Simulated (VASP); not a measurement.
# ZrRe2 with r2SCAN + rVV10: from relaxation to properties, part 4 of 9

Aim: relax ZrRe2 with r2SCAN + rVV10, compute its properties on that cell and hold them against experiment. The start is a cell from a database of measured crystal structures.

VASP 6.6.1; r2SCAN with rVV10; plane waves and PAW (Zr_sv, Re).

Still holding for the runs below: The k-mesh is coarse for a metal.

So far. Step 2 (Relaxing cell and atoms (r2SCAN + rVV10)): It ends with a largest force of 0.007 eV/Å and a pressure of 0.02 GPa. The volume lies +0.5 % from that of the database's start. Step 3 (Single point with fields (r2SCAN + rVV10)): In this run the pressure is 0.03 GPa, small enough to go on. The relaxed cell has a = 5.264, c = 8.628 Å (conventional setting).

## 4. Bands along the symmetry lines (r2SCAN + rVV10)

Levels along the symmetry lines show where the bands peak and cross; KPOINTS_OPT computes them in the converged potential.

Contents of INCAR:

```
SYSTEM = ZrRe2
PREC = Accurate
ENCUT = 400
EDIFF = 1E-06
NELM = 100
ISMEAR = 1
SIGMA = 0.2
LREAL = .FALSE.
ALGO = Normal
METAGGA = R2SCAN
LUSE_VDW = .TRUE.
IVDW_NL = 2
BPARAM = 11.95
CPARAM = 0.0093
LASPH = .TRUE.
NBANDS = 80
LORBIT = 11
LWAVE = .FALSE.
LCHARG = .FALSE.
KPAR = 8
```

Contents of POSCAR:

```
ZrRe2
1.0
    5.2639672274      0.0000000000      0.0000000000
   -2.6319836137      4.5587293436      0.0000000000
    0.0000000000      0.0000000000      8.6276384315
Zr Re
4 8
Direct
    0.3333333333      0.6666666667      0.0614598214
    0.6666666667      0.3333333333      0.5614598214
    0.3333333333      0.6666666667      0.4385401786
    0.6666666667      0.3333333333      0.9385401786
    0.8283575507      0.6567151014      0.2500000000
    0.1716424493      0.8283575507      0.7500000000
    0.3432848986      0.1716424493      0.2500000000
    0.1716424493      0.3432848986      0.7500000000
    0.8283575507      0.1716424493      0.2500000000
    0.6567151014      0.8283575507      0.7500000000
    0.0000000000      0.0000000000      0.0000000000
    0.0000000000      0.0000000000      0.5000000000
```

Contents of KPOINTS:

```
Automatic mesh
0
Gamma
6 6 3
0 0 0
```

Contents of KPOINTS_OPT:

```
Line mode
12
Line-mode
Reciprocal
  0.00000000   0.00000000   0.00000000 GAMMA
  0.50000000   0.00000000   0.00000000 M

  0.50000000   0.00000000   0.00000000 M
  0.33333333   0.33333333   0.00000000 K

  0.33333333   0.33333333   0.00000000 K
  0.00000000   0.00000000   0.00000000 GAMMA

  0.00000000   0.00000000   0.00000000 GAMMA
  0.00000000   0.00000000   0.50000000 A

  0.00000000   0.00000000   0.50000000 A
  0.50000000   0.00000000   0.50000000 L

  0.50000000   0.00000000   0.50000000 L
  0.33333333   0.33333333   0.50000000 H

  0.33333333   0.33333333   0.50000000 H
  0.00000000   0.00000000   0.50000000 A

  0.50000000   0.00000000   0.50000000 L
  0.50000000   0.00000000   0.00000000 M

  0.33333333   0.33333333   0.00000000 K
  0.33333333   0.33333333   0.50000000 H
```

Potentials, in the order of the species: Zr_sv and Re (PBE family, release 64).

Run with:

```console
> mpirun -np 8 vasp_std
```

Log:

```text
[banner, memory and clock lines left out]
running    8 mpi-ranks, on    1 nodes
 distrk:  each k-point on    1 cores,    8 groups
 distr:  one band on    1 cores,    1 groups

 POSCAR found type information on POSCAR ZrRe
 POSCAR found :  2 types and      12 ions
 [... a notice as in an earlier step ...]

 [... a notice as in an earlier step ...]

 [... a notice as in an earlier step ...]

 LDA part: xc-table for (None), standard interpolation
 POSCAR, INCAR and KPOINTS ok, starting setup
 FFT: planning ... GRIDC
 FFT: planning ... GRID_SOFT
 FFT: planning ... GRID
 WAVECAR not read
 entering main loop
       N       E                     dE             d eps       ncg     rms          rms(c)
Total rVV10 correction in eV:      2.0484761   141.1329147
Total rVV10 correction in eV:      2.0484761   141.1329147
Total rVV10 correction in eV:      2.0484761   141.1329147
Total rVV10 correction in eV:      2.0484761   141.1329147
Total rVV10 correction in eV:      2.0484761   141.1329147
Total rVV10 correction in eV:      2.0484761   141.1329147
Total rVV10 correction in eV:      2.0484761   141.1329147
Total rVV10 correction in eV:      2.0484761   141.1329147
DAV:   1     0.898000939216E+03    0.89800E+03   -0.36744E+04  4136   0.145E+03
DAV:   2    -0.337221513172E+03   -0.12352E+04   -0.11266E+04  4208   0.105E+03
DAV:   3    -0.504705387861E+03   -0.16748E+03   -0.14820E+03  4464   0.456E+02
DAV:   4    -0.533675835937E+03   -0.28970E+02   -0.27582E+02  4248   0.176E+02
DAV:   5    -0.542458481611E+03   -0.87826E+01   -0.87064E+01  4288   0.909E+01    0.802E+01
Total rVV10 correction in eV:      1.8856440   141.1329147
Total rVV10 correction in eV:      1.8856440   141.1329147
Total rVV10 correction in eV:      1.8856440   141.1329147
Total rVV10 correction in eV:      1.8856440   141.1329147
Total rVV10 correction in eV:      1.8856440   141.1329147
Total rVV10 correction in eV:      1.8856440   141.1329147
Total rVV10 correction in eV:      1.8856440   141.1329147
Total rVV10 correction in eV:      1.8856440   141.1329147
DAV:   6    -0.514848530758E+03    0.27610E+02   -0.27170E+01  3768   0.512E+01    0.290E+01
Total rVV10 correction in eV:      1.8033594   141.1329148
Total rVV10 correction in eV:      1.8033594   141.1329148
Total rVV10 correction in eV:      1.8033594   141.1329148
Total rVV10 correction in eV:      1.8033594   141.1329148
Total rVV10 correction in eV:      1.8033594   141.1329148
Total rVV10 correction in eV:      1.8033594   141.1329148
Total rVV10 correction in eV:      1.8033594   141.1329148
Total rVV10 correction in eV:      1.8033594   141.1329148
DAV:   7    -0.514471056520E+03    0.37747E+00   -0.10682E+01  4160   0.212E+01    0.146E+01
Total rVV10 correction in eV:      1.7759520   141.1329147
Total rVV10 correction in eV:      1.7759520   141.1329147
Total rVV10 correction in eV:      1.7759520   141.1329147
Total rVV10 correction in eV:      1.7759520   141.1329147
Total rVV10 correction in eV:      1.7759520   141.1329147
Total rVV10 correction in eV:      1.7759520   141.1329147
Total rVV10 correction in eV:      1.7759520   141.1329147
Total rVV10 correction in eV:      1.7759520   141.1329147
DAV:   8    -0.513907418778E+03    0.56364E+00   -0.25228E+00  4056   0.218E+01    0.260E+00
Total rVV10 correction in eV:      1.7724199   141.1329149
Total rVV10 correction in eV:      1.7724199   141.1329149
Total rVV10 correction in eV:      1.7724199   141.1329149
Total rVV10 correction in eV:      1.7724199   141.1329149
Total rVV10 correction in eV:      1.7724199   141.1329149
Total rVV10 correction in eV:      1.7724199   141.1329149
Total rVV10 correction in eV:      1.7724199   141.1329149
Total rVV10 correction in eV:      1.7724199   141.1329149
DAV:   9    -0.513968271882E+03   -0.60853E-01   -0.64184E-01  4144   0.563E+00    0.119E+00
Total rVV10 correction in eV:      1.7669948   141.1329149
Total rVV10 correction in eV:      1.7669948   141.1329149
Total rVV10 correction in eV:      1.7669948   141.1329149
Total rVV10 correction in eV:      1.7669948   141.1329149
Total rVV10 correction in eV:      1.7669948   141.1329149
Total rVV10 correction in eV:      1.7669948   141.1329149
Total rVV10 correction in eV:      1.7669948   141.1329149
Total rVV10 correction in eV:      1.7669948   141.1329149
DAV:  10    -0.513971085599E+03   -0.28137E-02   -0.10862E-01  4216   0.273E+00    0.430E-01
Total rVV10 correction in eV:      1.7666160   141.1329149
Total rVV10 correction in eV:      1.7666160   141.1329149
Total rVV10 correction in eV:      1.7666160   141.1329149
Total rVV10 correction in eV:      1.7666160   141.1329149
Total rVV10 correction in eV:      1.7666160   141.1329149
Total rVV10 correction in eV:      1.7666160   141.1329149
Total rVV10 correction in eV:      1.7666160   141.1329149
Total rVV10 correction in eV:      1.7666160   141.1329149
DAV:  11    -0.513974599161E+03   -0.35136E-02   -0.22908E-02  4368   0.146E+00    0.354E-01
Total rVV10 correction in eV:      1.7669922   141.1329149
Total rVV10 correction in eV:      1.7669922   141.1329149
Total rVV10 correction in eV:      1.7669922   141.1329149
Total rVV10 correction in eV:      1.7669922   141.1329149
Total rVV10 correction in eV:      1.7669922   141.1329149
Total rVV10 correction in eV:      1.7669922   141.1329149
Total rVV10 correction in eV:      1.7669922   141.1329149
Total rVV10 correction in eV:      1.7669922   141.1329149
DAV:  12    -0.513974847198E+03   -0.24804E-03   -0.49860E-03  4336   0.854E-01    0.188E-01
Total rVV10 correction in eV:      1.7673746   141.1329149
Total rVV10 correction in eV:      1.7673746   141.1329149
Total rVV10 correction in eV:      1.7673746   141.1329149
Total rVV10 correction in eV:      1.7673746   141.1329149
Total rVV10 correction in eV:      1.7673746   141.1329149
Total rVV10 correction in eV:      1.7673746   141.1329149
Total rVV10 correction in eV:      1.7673746   141.1329149
Total rVV10 correction in eV:      1.7673746   141.1329149
DAV:  13    -0.513974975226E+03   -0.12803E-03   -0.10569E-03  4064   0.242E-01    0.609E-02
Total rVV10 correction in eV:      1.7674795   141.1329149
Total rVV10 correction in eV:      1.7674795   141.1329149
Total rVV10 correction in eV:      1.7674795   141.1329149
Total rVV10 correction in eV:      1.7674795   141.1329149
Total rVV10 correction in eV:      1.7674795   141.1329149
Total rVV10 correction in eV:      1.7674795   141.1329149
Total rVV10 correction in eV:      1.7674795   141.1329149
Total rVV10 correction in eV:      1.7674795   141.1329149
DAV:  14    -0.513974969374E+03    0.58527E-05   -0.26474E-04  4400   0.156E-01    0.163E-02
Total rVV10 correction in eV:      1.7674331   141.1329149
Total rVV10 correction in eV:      1.7674331   141.1329149
Total rVV10 correction in eV:      1.7674331   141.1329149
Total rVV10 correction in eV:      1.7674331   141.1329149
Total rVV10 correction in eV:      1.7674331   141.1329149
Total rVV10 correction in eV:      1.7674331   141.1329149
Total rVV10 correction in eV:      1.7674331   141.1329149
Total rVV10 correction in eV:      1.7674331   141.1329149
DAV:  15    -0.513974959819E+03    0.95548E-05   -0.63667E-05  3592   0.788E-02    0.191E-02
Total rVV10 correction in eV:      1.7674128   141.1329149
Total rVV10 correction in eV:      1.7674128   141.1329149
Total rVV10 correction in eV:      1.7674128   141.1329149
Total rVV10 correction in eV:      1.7674128   141.1329149
Total rVV10 correction in eV:      1.7674128   141.1329149
Total rVV10 correction in eV:      1.7674128   141.1329149
Total rVV10 correction in eV:      1.7674128   141.1329149
Total rVV10 correction in eV:      1.7674128   141.1329149
DAV:  16    -0.513974959636E+03    0.18339E-06   -0.13052E-05  2344   0.277E-02    0.327E-03
Total rVV10 correction in eV:      1.7673998   141.1329149
Total rVV10 correction in eV:      1.7673998   141.1329149
Total rVV10 correction in eV:      1.7673998   141.1329149
Total rVV10 correction in eV:      1.7673998   141.1329149
Total rVV10 correction in eV:      1.7673998   141.1329149
Total rVV10 correction in eV:      1.7673998   141.1329149
Total rVV10 correction in eV:      1.7673998   141.1329149
Total rVV10 correction in eV:      1.7673998   141.1329149
DAV:  17    -0.513974960721E+03   -0.10859E-05   -0.38735E-06  2256   0.146E-02    0.546E-03
Total rVV10 correction in eV:      1.7673942   141.1329149
Total rVV10 correction in eV:      1.7673942   141.1329149
Total rVV10 correction in eV:      1.7673942   141.1329149
Total rVV10 correction in eV:      1.7673942   141.1329149
Total rVV10 correction in eV:      1.7673942   141.1329149
Total rVV10 correction in eV:      1.7673942   141.1329149
Total rVV10 correction in eV:      1.7673942   141.1329149
Total rVV10 correction in eV:      1.7673942   141.1329149
DAV:  18    -0.513974961219E+03   -0.49787E-06   -0.11753E-06  2144   0.132E-02
Total rVV10 correction in eV:      1.7673942   141.1329149
Total rVV10 correction in eV:      1.7673942   141.1329149
Total rVV10 correction in eV:      1.7673942   141.1329149
Total rVV10 correction in eV:      1.7673942   141.1329149
Total rVV10 correction in eV:      1.7673942   141.1329149
Total rVV10 correction in eV:      1.7673942   141.1329149
Total rVV10 correction in eV:      1.7673942   141.1329149
Total rVV10 correction in eV:      1.7673942   141.1329149
Total rVV10 correction in eV:      1.7673917   141.1329149
Total rVV10 correction in eV:      1.7673917   141.1329149
Total rVV10 correction in eV:      1.7673917   141.1329149
Total rVV10 correction in eV:      1.7673917   141.1329149
Total rVV10 correction in eV:      1.7673917   141.1329149
Total rVV10 correction in eV:      1.7673917   141.1329149
Total rVV10 correction in eV:      1.7673917   141.1329149
Total rVV10 correction in eV:      1.7673917   141.1329149
   1 F= -.51397496E+03 E0= -.51397617E+03  d E =0.362832E-02
 Start KPOINTS_OPT (optional k-point list driver)
k-point batch [1-14\108]
       N       E                     dE             ncg
DAV:   1     0.152545174083E+05   -0.89848E+03     3984
DAV:   2    -0.291924606229E+04   -0.18174E+05     4144
DAV:   3    -0.525489428917E+04   -0.23356E+04     4432
DAV:   4    -0.566000379663E+04   -0.40511E+03     4264
DAV:   5    -0.575380221227E+04   -0.93798E+02     4112
DAV:   6    -0.578372312752E+04   -0.29921E+02     4352
DAV:   7    -0.579043941927E+04   -0.67163E+01     4160
DAV:   8    -0.579204308929E+04   -0.16037E+01     4376
DAV:   9    -0.579242656395E+04   -0.38347E+00     4216
DAV:  10    -0.579253253581E+04   -0.10597E+00     4384
DAV:  11    -0.579255536744E+04   -0.22832E-01     4216
DAV:  12    -0.579256258860E+04   -0.72212E-02     4064
DAV:  13    -0.579256395275E+04   -0.13642E-02     3280
DAV:  14    -0.579256430689E+04   -0.35415E-03     2656
DAV:  15    -0.579256439982E+04   -0.92922E-04     2344
DAV:  16    -0.579256442533E+04   -0.25515E-04     2192
DAV:  17    -0.579256443153E+04   -0.61987E-05     2000
DAV:  18    -0.579256443323E+04   -0.17034E-05     1904
DAV:  19    -0.579256443372E+04   -0.48949E-06     1864
[...]
k-point batch [99-108\108]
       N       E                     dE             ncg
DAV:   1     0.200719829400E+05   -0.12747E+05     2864
DAV:   2     0.700381796586E+04   -0.13068E+05     2976
DAV:   3     0.527072483845E+04   -0.17331E+04     3192
DAV:   4     0.497944147440E+04   -0.29128E+03     2920
DAV:   5     0.490630677599E+04   -0.73135E+02     2984
DAV:   6     0.488509871627E+04   -0.21208E+02     3136
DAV:   7     0.488119991723E+04   -0.38988E+01     3008
DAV:   8     0.488046624058E+04   -0.73368E+00     3136
DAV:   9     0.488035843611E+04   -0.10780E+00     3024
DAV:  10     0.488033342561E+04   -0.25010E-01     3144
DAV:  11     0.488033089167E+04   -0.25339E-02     2976
DAV:  12     0.488033035164E+04   -0.54003E-03     2608
DAV:  13     0.488033029021E+04   -0.61434E-04     1928
DAV:  14     0.488033027526E+04   -0.14949E-04     1704
DAV:  15     0.488033027395E+04   -0.13142E-05     1592
DAV:  16     0.488033027361E+04   -0.33304E-06     1560
```

Elapsed: 13 min, on 8 MPI ranks of AMD EPYC 9R14 (Zen 4), shared host; peak memory 4.9 GiB.

Parts of OUTCAR (step 4):

```text
 Found     14 irreducible k-points:

   k-points           NKPTS =     14   k-points in BZ     NKDIM =     14   number of bands    NBANDS=     80

   NELECT =     104.0000    total number of electrons

 E-fermi :   8.6358

 k-point     1 :       0.0000    0.0000    0.0000
  band No.  band energies     occupation
    ...
     44       7.5512      2.00000
     45       7.9059      2.00000
     46       7.9059      2.00000
     47       8.4913      1.93510
     48       8.4977      1.91298
     49       8.7291      0.29777
     50       8.7291      0.29777
     51       8.9129     -0.06459
     52       8.9375     -0.05454
     53       8.9375     -0.05454
    ...

 k-point     2 :       0.1667    0.0000    0.0000
  band No.  band energies     occupation
    ...
     47       7.8860      2.00000
     48       8.0841      2.00068
     49       8.4381      2.04784
     50       8.5437      1.69524
     51       8.6615      0.78461
     52       8.8906     -0.07022
     53       8.9277     -0.05885
     54       8.9875     -0.03216
     55       9.0814     -0.00715
     56       9.2764     -0.00006
    ...

  Total       -0.0043263     -0.0043263      0.0908600     -0.0000000      0.0000000      0.0000000
  in kB       -0.0334798     -0.0334798      0.7031277     -0.0000000      0.0000000      0.0000000
  external PRESSURE =       0.2120560 kB  Pullay stress =       0.0000000 kB

 POSITION                                       TOTAL-FORCE (eV/Angst)
 -----------------------------------------------------------------------------------
     -0.00000      3.03915      0.53025         0.000000     -0.000000      0.007203
      2.63198      1.51958      4.84407         0.000000     -0.000000      0.007203
     -0.00000      3.03915      3.78357         0.000000     -0.000000     -0.007203
      2.63198      1.51958      8.09739         0.000000     -0.000000     -0.007203
      2.63198      2.99379      2.15691         0.000000      0.007903     -0.000000
     -1.27670      3.77626      6.47073        -0.006845      0.003952     -0.000000
      1.35528      0.78247      2.15691        -0.006845     -0.003952     -0.000000
      0.00000      1.56494      6.47073         0.000000     -0.007903     -0.000000
      3.90869      0.78247      2.15691         0.006845     -0.003952     -0.000000
      1.27670      3.77626      6.47073         0.006845      0.003952     -0.000000
      0.00000      0.00000      0.00000         0.000000     -0.000000     -0.000000
      0.00000      0.00000      4.31382         0.000000     -0.000000     -0.000000
 -----------------------------------------------------------------------------------
    total drift:                                0.000000     -0.000000      0.000000

  FREE ENERGIE OF THE ION-ELECTRON SYSTEM (eV)
  ---------------------------------------------------
  free  energy   TOTEN  =      -513.9749612194 eV

  energy  without entropy=     -513.9785895431  energy(sigma->0) =     -513.97617066

[... 9 parts as in an earlier step ...]

[... 5 further parts left out ...]
```

Spin-orbit coupling is off here; with elements this heavy it splits and shifts levels by tenths of an eV or more.

This step gave:

* SCF cycles: 18
* bands: 80
* pressure: 0.02121 GPa

Electronic bands along the path, in eV, zero at the Fermi level; # counts the bands kept:

```tsv
point	#33	#34	#35	#36	#37	#38	#39	#40
Γ	0.09	0.09	0.28	0.30	0.30	0.69	0.69	0.78
0.55 of the way	-0.68	-0.40	-0.22	-0.05	0.31	0.50	0.53	0.57
M	-1.90	-1.58	-0.07	0.31	0.45	0.69	0.77	0.78
0.45 of the way	-1.85	-1.62	-0.23	-0.10	0.02	0.32	0.42	0.73
K	-1.59	-1.54	-0.38	-0.34	-0.34	-0.20	-0.20	0.53
0.45 of the way	-0.94	-0.84	-0.16	-0.10	0.26	0.26	0.40	0.64
Γ	0.09	0.09	0.28	0.30	0.30	0.69	0.69	0.78
0.45 of the way	0.28	0.28	0.32	0.32	0.51	0.63	0.63	0.73
A	0.41	0.41	0.41	0.41	0.56	0.56	0.56	0.56
0.45 of the way	-0.43	-0.43	-0.10	-0.10	0.15	0.15	0.22	0.22
L	-0.70	-0.70	-0.63	-0.63	0.08	0.08	0.41	0.41
0.55 of the way	-0.86	-0.86	-0.64	-0.64	-0.35	-0.35	0.48	0.48
H	-0.98	-0.98	-0.87	-0.87	-0.52	-0.52	0.29	0.29
0.45 of the way	-0.78	-0.78	-0.28	-0.28	-0.16	-0.16	0.15	0.15
A	0.41	0.41	0.41	0.41	0.56	0.56	0.56	0.56
jump to L	-0.70	-0.70	-0.63	-0.63	0.08	0.08	0.41	0.41
0.45 of the way	-1.50	-1.24	-0.19	-0.16	0.22	0.41	0.61	0.64
M	-1.90	-1.58	-0.07	0.31	0.45	0.69	0.77	0.78
jump to K	-1.59	-1.54	-0.38	-0.34	-0.34	-0.20	-0.20	0.53
0.45 of the way	-1.39	-1.32	-0.57	-0.57	-0.50	0.07	0.07	0.21
H	-0.98	-0.98	-0.87	-0.87	-0.52	-0.52	0.29	0.29
```

Of the projections kept (Zr, Re), the largest for each band there; the rest of the weight can lie on other orbitals:

```tsv
point	#33	#34	#35	#36	#37	#38	#39	#40
Γ	Re 0.67	Re 0.67	Re 0.54	Re 0.71	Re 0.72	Re 0.62	Re 0.62	Zr 0.64
M	Re 0.92	Re 0.94	Re 0.94	Re 0.67	Re 0.69	Re 0.95	Zr 0.58	Re 0.51
K	Re 0.99	Re 0.61	Re 0.89	Re 0.69	Re 0.69	Re 0.83	Re 0.83	Re 0.79
Γ	Re 0.67	Re 0.67	Re 0.54	Re 0.71	Re 0.71	Re 0.62	Re 0.62	Zr 0.64
A	Re 0.63	Re 0.63	Re 0.63	Re 0.63	Re 0.67	Re 0.67	Re 0.67	Re 0.67
L	Re 0.80	Re 0.80	Re 0.85	Re 0.85	Re 0.90	Re 0.90	Re 0.79	Re 0.79
```

There is no gap at this level.

(Continued in part 5 of 9.)

[Lines on the potential files, build, host, timing and source positions are cut from VASP's logs without a mark.]

[Logs are printed without paths, hosts, clocks, repeated set-up lines and the standing remarks that a program may print on its own settings, such as how far it seeks lower states.]

[Hosts, paths, dates, database ids (printed as entryN), source tags and the programs' standing remarks are cut or masked in the printed files.]

[A measured line is paired with the nearest computed mode of its activity, which favours agreement.]

[In band tables of VASP the shares of atoms and orbitals are scaled to a sum of 1 inside the atoms' spheres.]
